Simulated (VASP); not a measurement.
OSZICAR of a VASP run on ZrC (rock salt):

File OSZICAR:
```
       N       E                     dE             d eps       ncg     rms          rms(c)
DAV:   1     0.123759498276E+03    0.12376E+03   -0.10026E+04  2496   0.155E+03
DAV:   2    -0.170754691605E+02   -0.14083E+03   -0.13298E+03  2888   0.360E+02
DAV:   3    -0.234233631541E+02   -0.63479E+01   -0.62072E+01  3584   0.682E+01
DAV:   4    -0.236993405660E+02   -0.27598E+00   -0.27578E+00  3328   0.131E+01
DAV:   5    -0.237052366340E+02   -0.58961E-02   -0.58956E-02  3520   0.169E+00    0.244E+01
DAV:   6    -0.206598534371E+02    0.30454E+01   -0.13997E+01  2816   0.273E+01    0.996E+00
DAV:   7    -0.205595912880E+02    0.10026E+00   -0.57725E-01  2932   0.636E+00    0.696E+00
DAV:   8    -0.205474156995E+02    0.12176E-01   -0.11908E-01  2692   0.319E+00    0.138E+00
DAV:   9    -0.205442868324E+02    0.31289E-02   -0.25614E-02  3064   0.107E+00    0.498E-01
DAV:  10    -0.205443955819E+02   -0.10875E-03   -0.18265E-03  2892   0.540E-01    0.324E-01
DAV:  11    -0.205442521663E+02    0.14342E-03   -0.54731E-04  2816   0.184E-01    0.206E-02
DAV:  12    -0.205442503814E+02    0.17849E-05   -0.76997E-06  3384   0.333E-02    0.102E-02
DAV:  13    -0.205442501904E+02    0.19094E-06   -0.22521E-07  1556   0.498E-03
   1 F= -.19014810E+02 E0= -.19014736E+02  d E =-.190148E+02
```

Q: Which electronic solver shows in the log?

A: It is blocked Davidson (ALGO = Normal, or the opening steps of other solvers). The INCAR had ALGO = Normal.

Q: Can the final energy be trusted as converged?

A: Self-consistency was reached. It stopped with EDIFF = 1E-6, NELM = 100, NSW = 40 and EDIFFG = -0.02 after 1 ionic step (PBEsol GGA, plane waves, VASP's PBE PAW potentials (set 64)).

The compound is ZrC in the rock salt structure. This run relaxes it under an external pressure of 10 GPa (PSTRESS = 100), so F and E0 on the last line include the pV term and are enthalpies, while the DAV lines give the energy without it.
